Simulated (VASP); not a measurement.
# SnGe2: band edges, masses and strain, part 3 of 3

Aim: the gap of SnGe2, the masses at its band edges and their response to strain. The cell is generated by rule, not measured, and may not be a known phase.

VASP 6.6.1, plane waves and PAW; the level of theory is named at each step.

So far. Step 3 (Bands on a dense mesh): At 17.2 GPa the cell is away from the equilibrium volume of this level: left free, it would expand. Step 5 (Orbitals for bands with HSE06, ENCUT 410): The run ends at a pressure of 21.66 GPa.

The structure was built from a prototype and need not be the compound's stable phase.

### 6. Bands with HSE06, ENCUT 410

This step: HSE06; plane waves and PAW (Sn_d, Ge_d); invented cell (VASP 6.6.1).

A quarter of screened exact exchange corrects much of the semilocal gap error; its cost forces a coarser mesh.

The input, INCAR:

```
SYSTEM = SnGe2
PREC = Accurate
ENCUT = 410
EDIFF = 1E-06
NELM = 100
ISMEAR = 0
SIGMA = 0.02
LREAL = .FALSE.
ALGO = Normal
LHFCALC = .TRUE.
AEXX = 0.25
GGA = PE
HFSCREEN = 0.2
LASPH = .TRUE.
NBANDS = 27
PRECFOCK = Fast
LORBIT = 11
LWAVE = .FALSE.
LCHARG = .FALSE.
KPAR = 4
ISIF = 2
```

The input, POSCAR:

```
SnGe2
1.0
    0.0000000000      3.1160700000      3.1160700000
    3.1160700000      0.0000000000      3.1160700000
    3.1160700000      3.1160700000      0.0000000000
Sn Ge
1 2
Direct
    0.0000000000      0.0000000000      0.0000000000
    0.2500000000      0.2500000000      0.2500000000
    0.7500000000      0.7500000000      0.7500000000
```

The input, KPOINTS:

```
Automatic mesh
0
Gamma
4 4 4
0 0 0
```

The input, KPOINTS_OPT:

```
Line mode
8
Line-mode
Reciprocal
  0.00000000   0.00000000   0.00000000 GAMMA
  0.50000000   0.00000000   0.50000000 X

  0.50000000   0.00000000   0.50000000 X
  0.50000000   0.25000000   0.75000000 W

  0.50000000   0.25000000   0.75000000 W
  0.37500000   0.37500000   0.75000000 K

  0.37500000   0.37500000   0.75000000 K
  0.00000000   0.00000000   0.00000000 GAMMA

  0.00000000   0.00000000   0.00000000 GAMMA
  0.50000000   0.50000000   0.50000000 L

  0.50000000   0.50000000   0.50000000 L
  0.62500000   0.25000000   0.62500000 U

  0.62500000   0.25000000   0.62500000 U
  0.50000000   0.25000000   0.75000000 W

  0.50000000   0.25000000   0.75000000 W
  0.50000000   0.50000000   0.50000000 L

  0.50000000   0.50000000   0.50000000 L
  0.37500000   0.37500000   0.75000000 K

  0.62500000   0.25000000   0.62500000 U
  0.50000000   0.00000000   0.50000000 X
```

Potentials, in the order of the species: Sn_d and Ge_d (PBE family, release 64).

The run starts from files that an earlier step left in the folder.

Started as:

```console
$ mpirun -np 4 vasp_std
```

The log of the run:

```text
[banner, memory and clock lines left out]
running    4 mpi-ranks, on    1 nodes
[...]
LDA part: xc-table for (Slater+PW92), standard interpolation
 found WAVECAR, reading the header
 POSCAR, INCAR and KPOINTS ok, starting setup
[...]
reading WAVECAR
 the WAVECAR file was read successfully
 initial charge from wavefunction
 entering main loop
       N       E                     dE             d eps       ncg     rms          rms(c)
DAV:   1    -0.129051594839E+02   -0.12905E+02   -0.11137E+00   563   0.173E+01    0.116E+00
DAV:   2    -0.129025326973E+02    0.26268E-02   -0.61087E-02   539   0.347E+00    0.778E-01
DAV:   3    -0.129000135167E+02    0.25192E-02   -0.79179E-03   562   0.137E+00    0.502E-01
DAV:   4    -0.128996766744E+02    0.33684E-03   -0.10779E-03   485   0.472E-01    0.310E-01
[...]
DAV:   8    -0.128995411688E+02    0.49893E-05   -0.24541E-06   380   0.122E-02    0.420E-02
DAV:   9    -0.128995401584E+02    0.10104E-05   -0.76064E-07   249   0.643E-03    0.253E-02
DAV:  10    -0.128995393730E+02    0.78533E-06   -0.39697E-07   222   0.409E-03
   1 F= -.12899539E+02 E0= -.12899010E+02  d E =-.105786E-02
 Start KPOINTS_OPT (optional k-point list driver)
k-point batch [1-8\80]
       N       E                     dE             ncg
DAV:   1    -0.129036238841E+04   -0.62254E+04      503
DAV:   2    -0.385990069487E+04   -0.25695E+04      432
DAV:   3    -0.425658634497E+04   -0.39669E+03      474
DAV:   4    -0.427882142272E+04   -0.22235E+02      522
DAV:   5    -0.427971003341E+04   -0.88861E+00      609
DAV:   6    -0.427972290410E+04   -0.12871E-01      545
DAV:   7    -0.427972321542E+04   -0.31132E-03      609
DAV:   8    -0.427972322188E+04   -0.64547E-05      443
DAV:   9    -0.427972322212E+04   -0.24755E-06      363
k-point batch [9-16\80]
|                     _     ____    _    _    _____     _                     |
|                    | |   |  _ \  | |  | |  / ____|   | |                    |
|                    | |   | |_) | | |  | | | |  __    | |                    |
|                    |_|   |  _ <  | |  | | | | |_ |   |_|                    |
|                     _    | |_) | | |__| | | |__| |    _                     |
|                    (_)   |____/   \____/   \_____|   (_)                    |
|                                                                             |
|                                                                             |
|     internal error in CHECK_GEN_LAYOUT: G-vectors changed at ik:16 old:     |
|     1144 new: 1143                                                          |
|                                                                             |
|     If you are not a developer, you should not encounter this problem.      |
|     Please submit a bug report.                                             |
|                                                                             |

|                     _     ____    _    _    _____     _                     |
|                    | |   |  _ \  | |  | |  / ____|   | |                    |
|                    | |   | |_) | | |  | | | |  __    | |                    |
|                    |_|   |  _ <  | |  | | | | |_ |   |_|                    |
|                     _    | |_) | | |__| | | |__| |    _                     |
|                    (_)   |____/   \____/   \_____|   (_)                    |
|                                                                             |
|                                                                             |
|     internal error in CHECK_GEN_LAYOUT: G-vectors changed at ik:16 old:     |
|     1144 new: 1143                                                          |
|                                                                             |
|     If you are not a developer, you should not encounter this problem.      |
|     Please submit a bug report.                                             |
|                                                                             |

|                     _     ____    _    _    _____     _                     |
|                    | |   |  _ \  | |  | |  / ____|   | |                    |
|                    | |   | |_) | | |  | | | |  __    | |                    |
|                    |_|   |  _ <  | |  | | | | |_ |   |_|                    |
|                     _    | |_) | | |__| | | |__| |    _                     |
|                    (_)   |____/   \____/   \_____|   (_)                    |
|                                                                             |
|                                                                             |
|     internal error in CHECK_GEN_LAYOUT: G-vectors changed at ik:16 old:     |
|     1144 new: 1143                                                          |
|                                                                             |
|     If you are not a developer, you should not encounter this problem.      |
|     Please submit a bug report.                                             |
|                                                                             |

|                     _     ____    _    _    _____     _                     |
|                    | |   |  _ \  | |  | |  / ____|   | |                    |
|                    | |   | |_) | | |  | | | |  __    | |                    |
|                    |_|   |  _ <  | |  | | | | |_ |   |_|                    |
|                     _    | |_) | | |__| | | |__| |    _                     |
|                    (_)   |____/   \____/   \_____|   (_)                    |
|                                                                             |
|                                                                             |
|     internal error in CHECK_GEN_LAYOUT: G-vectors changed at ik:16 old:     |
|     1144 new: 1143                                                          |
|                                                                             |
|     If you are not a developer, you should not encounter this problem.      |
|     Please submit a bug report.                                             |
|                                                                             |

1
1
1
1
```

Run time: 2.3 min. Hardware: 4 MPI ranks of Intel Xeon 6975P-C (Granite Rapids), shared host.

The run ended with an error.

VASP's message: “internal error in CHECK_GEN_LAYOUT: G-vectors changed at ik:16 old: 1144 new: 1143”. No number of this run is used.

### 7. Orbitals for bands with HSE06, ENCUT 417

Against the failed run before it, this one has the cutoff, the threshold and the exact exchange changed.

This step: PBE; plane waves and PAW (Sn_d, Ge_d); invented cell (VASP 6.6.1).

The input, INCAR:

```
SYSTEM = SnGe2
PREC = Accurate
ENCUT = 417
EDIFF = 1E-05
NELM = 100
ISMEAR = 0
SIGMA = 0.02
LREAL = .FALSE.
ALGO = Normal
GGA = PE
NBANDS = 27
LORBIT = 11
LWAVE = .TRUE.
LCHARG = .FALSE.
KPAR = 4
```

POSCAR is that of step 6.

KPOINTS is that of step 6.

Started as:

```console
$ mpirun -np 4 vasp_std
```

The log of the run:

```text
[... set-up lines as in an earlier step ...]
 entering main loop
       N       E                     dE             d eps       ncg     rms          rms(c)
DAV:   1     0.297681445382E+03    0.29768E+03   -0.19202E+04   496   0.352E+03
DAV:   2     0.339663330781E+02   -0.26372E+03   -0.25943E+03   435   0.594E+02
DAV:   3    -0.921151159316E+01   -0.43178E+02   -0.42694E+02   490   0.177E+02
DAV:   4    -0.108396104224E+02   -0.16281E+01   -0.16255E+01   501   0.395E+01
[...]
DAV:   9    -0.107948925948E+02   -0.79344E-04   -0.25587E-04   480   0.175E-01    0.173E-02
DAV:  10    -0.107949076442E+02   -0.15049E-04   -0.34724E-05   376   0.449E-02    0.499E-03
DAV:  11    -0.107949087617E+02   -0.11175E-05   -0.64713E-06   305   0.414E-02
   1 F= -.10794909E+02 E0= -.10794380E+02  d E =-.105786E-02
 writing wavefunctions
```

The job ended after 3 s (4 MPI ranks; peak memory 0.63 GiB).

Parts of OUTCAR (step 7):

```text
  Total        8.1832531      8.1832531      8.1832531     -0.0000000     -0.0000000     -0.0000000
  in kB      216.6631016    216.6631016    216.6631016     -0.0000000     -0.0000000     -0.0000000
  external PRESSURE =     216.6631016 kB  Pullay stress =       0.0000000 kB

 POSITION                                       TOTAL-FORCE (eV/Angst)
 -----------------------------------------------------------------------------------
      0.00000      0.00000      0.00000         0.000000      0.000000      0.000000
      1.55804      1.55804      1.55804         0.000000     -0.000000      0.000000
      4.67410      4.67410      4.67410        -0.000000     -0.000000     -0.000000
 -----------------------------------------------------------------------------------
    total drift:                                0.000000     -0.000000      0.000000

  FREE ENERGIE OF THE ION-ELECTRON SYSTEM (eV)
  ---------------------------------------------------
  free  energy   TOTEN  =       -10.7949087617 eV

  energy  without entropy=      -10.7938509062  energy(sigma->0) =      -10.79437983

[... 1 part as in an earlier step ...]

[... 2 further parts left out ...]
[key lines of the parts left out:]
E-fermi :   8.3419
```

Numbers from this step:

- pressure: 21.67 GPa

The run ends at a pressure of 21.67 GPa.

### 8. Bands with HSE06, ENCUT 417

This step: HSE06; plane waves and PAW (Sn_d, Ge_d); invented cell (VASP 6.6.1).

The input, INCAR:

```
SYSTEM = SnGe2
PREC = Accurate
ENCUT = 417
EDIFF = 1E-06
NELM = 100
ISMEAR = 0
SIGMA = 0.02
LREAL = .FALSE.
ALGO = Normal
LHFCALC = .TRUE.
AEXX = 0.25
GGA = PE
HFSCREEN = 0.2
LASPH = .TRUE.
NBANDS = 27
PRECFOCK = Fast
LORBIT = 11
LWAVE = .FALSE.
LCHARG = .FALSE.
KPAR = 4
ISIF = 2
```

POSCAR is that of step 7.

KPOINTS is that of step 7.

KPOINTS_OPT is that of step 6.

The run starts from files that an earlier step left in the folder.

Started as:

```console
$ mpirun -np 4 vasp_std
```

The log of the run:

```text
[... set-up lines as in an earlier step ...]
 entering main loop
       N       E                     dE             d eps       ncg     rms          rms(c)
DAV:   1    -0.129057933715E+02   -0.12906E+02   -0.11132E+00   563   0.173E+01    0.116E+00
DAV:   2    -0.129031804050E+02    0.26130E-02   -0.61172E-02   539   0.347E+00    0.778E-01
DAV:   3    -0.129006654104E+02    0.25150E-02   -0.79267E-03   562   0.137E+00    0.502E-01
DAV:   4    -0.129003296397E+02    0.33577E-03   -0.10780E-03   485   0.471E-01    0.310E-01
DAV:   5    -0.129002427506E+02    0.86889E-04   -0.14612E-04   498   0.138E-01    0.189E-01
DAV:   6    -0.129002115250E+02    0.31226E-04   -0.25786E-05   447   0.472E-02    0.115E-01
DAV:   7    -0.129001991484E+02    0.12377E-04   -0.72459E-06   434   0.221E-02    0.696E-02
DAV:   8    -0.129001941299E+02    0.50185E-05   -0.24545E-06   380   0.122E-02    0.420E-02
DAV:   9    -0.129001932033E+02    0.92663E-06   -0.76081E-07   249   0.646E-03
   1 F= -.12900193E+02 E0= -.12899664E+02  d E =-.105786E-02
 Start KPOINTS_OPT (optional k-point list driver)
k-point batch [1-8\80]
       N       E                     dE             ncg
DAV:   1    -0.125658423542E+04   -0.61602E+04      489
DAV:   2    -0.386067350653E+04   -0.26041E+04      435
DAV:   3    -0.425908053669E+04   -0.39841E+03      465
DAV:   4    -0.427929920487E+04   -0.20219E+02      517
DAV:   5    -0.427987355055E+04   -0.57435E+00      558
DAV:   6    -0.427988774173E+04   -0.14191E-01      529
DAV:   7    -0.427988833663E+04   -0.59490E-03      587
DAV:   8    -0.427988835251E+04   -0.15880E-04      478
DAV:   9    -0.427988835308E+04   -0.56931E-06      382
k-point batch [9-16\80]
 -----------------------------------------------------------------------------
|                     _     ____    _    _    _____     _                     |
|                    | |   |  _ \  | |  | |  / ____|   | |                    |
|                    | |   | |_) | | |  | | | |  __    | |                    |
|                    |_|   |  _ <  | |  | | | | |_ |   |_|                    |
|                     _    | |_) | | |__| | | |__| |    _                     |
|                    (_)   |____/   \____/   \_____|   (_)                    |
|                                                                             |
|                                                                             |
|     internal error in CHECK_GEN_LAYOUT: G-vectors changed at ik:14 old:     |
|     1168 new: 1167                                                          |
|                                                                             |
|     If you are not a developer, you should not encounter this problem.      |
|     Please submit a bug report.                                             |
|                                                                             |
[...]
|                    |_|   |  _ <  | |  | | | | |_ |   |_|                    |
|                     _    | |_) | | |__| | | |__| |    _                     |
|                    (_)   |____/   \____/   \_____|   (_)                    |
|                                                                             |
|                                                                             |
|     internal error in CHECK_GEN_LAYOUT: G-vectors changed at ik:14 old:     |
|     1168 new: 1167                                                          |
|                                                                             |
|     If you are not a developer, you should not encounter this problem.      |
|     Please submit a bug report.                                             |
|                                                                             |
 -----------------------------------------------------------------------------

 -----------------------------------------------------------------------------
|                     _     ____    _    _    _____     _                     |
|                    | |   |  _ \  | |  | |  / ____|   | |                    |
|                    | |   | |_) | | |  | | | |  __    | |                    |
|                    |_|   |  _ <  | |  | | | | |_ |   |_|                    |
|                     _    | |_) | | |__| | | |__| |    _                     |
|                    (_)   |____/   \____/   \_____|   (_)                    |
|                                                                             |
|                                                                             |
|     internal error in CHECK_GEN_LAYOUT: G-vectors changed at ik:14 old:     |
|     1168 new: 1167                                                          |
|                                                                             |
|     If you are not a developer, you should not encounter this problem.      |
|     Please submit a bug report.                                             |
|                                                                             |
 -----------------------------------------------------------------------------

 -----------------------------------------------------------------------------
|                     _     ____    _    _    _____     _                     |
|                    | |   |  _ \  | |  | |  / ____|   | |                    |
|                    | |   | |_) | | |  | | | |  __    | |                    |
|                    |_|   |  _ <  | |  | | | | |_ |   |_|                    |
|                     _    | |_) | | |__| | | |__| |    _                     |
|                    (_)   |____/   \____/   \_____|   (_)                    |
|                                                                             |
|                                                                             |
|     internal error in CHECK_GEN_LAYOUT: G-vectors changed at ik:14 old:     |
|     1168 new: 1167                                                          |
|                                                                             |
|     If you are not a developer, you should not encounter this problem.      |
|     Please submit a bug report.                                             |
|                                                                             |
 -----------------------------------------------------------------------------

1
1
1
1
```

Elapsed: 2.3 min, on 4 MPI ranks.

The run ended with an error.

VASP's message: “internal error in CHECK_GEN_LAYOUT: G-vectors changed at ik:14 old: 1168 new: 1167”. No number of this run is used.

### 9. Results

| Quantity | Value |
| --- | --- |
| gap, PBEsol | none |
| gap with spin-orbit coupling | none |

In words: At this level the bands overlap or touch. Masses were not obtained, since there is no gap at this level. The strain response was not obtained, since there is no gap at this level.

[Lines on the potential files, build, host, timing and source positions are cut from VASP's logs without a mark.]

[Logs are printed without paths, hosts, clocks, repeated set-up lines and the standing remarks that a program may print on its own settings, such as how far it seeks lower states.]

[Hosts, paths, dates, database ids (printed as entryN), source tags and the programs' standing remarks are cut or masked in the printed files.]

[In band tables of VASP the shares of atoms and orbitals are scaled to a sum of 1 inside the atoms' spheres.]
